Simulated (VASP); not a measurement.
LiGeN, 12 atoms in the cell. It takes space group Cm (No. 8, monoclinic). Conventional cell: a = 5.216 Å, b = 3.012 Å, c = 4.730 Å, α = 90.00°, β = 90.18°, γ = 90.00°. Li (site symmetry m) is surrounded by 3 N at 2.15 Å. Ge (site symmetry m) has 3 N at 2.01 Å as nearest neighbours. N (site symmetry m) is surrounded by 3 Ge at 2.01 Å and 3 Li at 2.15 Å. The cell was built by a generator and needn't be a form met in nature.

```yaml
Program: VASP 6.6.1
Task: single point
Functional: PBE
Potentials_or_basis: VASP PAW PBE potentials, release 64 (Li_sv, Ge_d, N)
Cutoff: 520 eV
k_mesh: 4 × 4 × 4
Occupations: gaussian, width 0.05 eV
Spin: no spin polarisation
Further_INCAR_settings: PREC = Normal; LREAL = Auto; ALGO = Fast; EDIFF = 1e-05
```

Potentials or basis: VASP PAW PBE potentials, release 64 (Li_sv, Ge_d, N).

Command:

```console
$ cat potpaw_PBE.64/Li_sv/POTCAR potpaw_PBE.64/Ge_d/POTCAR potpaw_PBE.64/N/POTCAR > POTCAR
$ mpirun -np 1 vasp_std > vasp.out
```

Hardware: 1 thread of Intel(R) Xeon(R) 6975P-C (Granite Rapids), with other jobs on the host.

Q: How long does it take, and how much memory?

A: Wall time 3.9 min on 1 thread of Intel(R) Xeon(R) 6975P-C (Granite Rapids), with other jobs on the host, peak memory 0.26 GiB. Counts: scf iterations 52, k points 24.
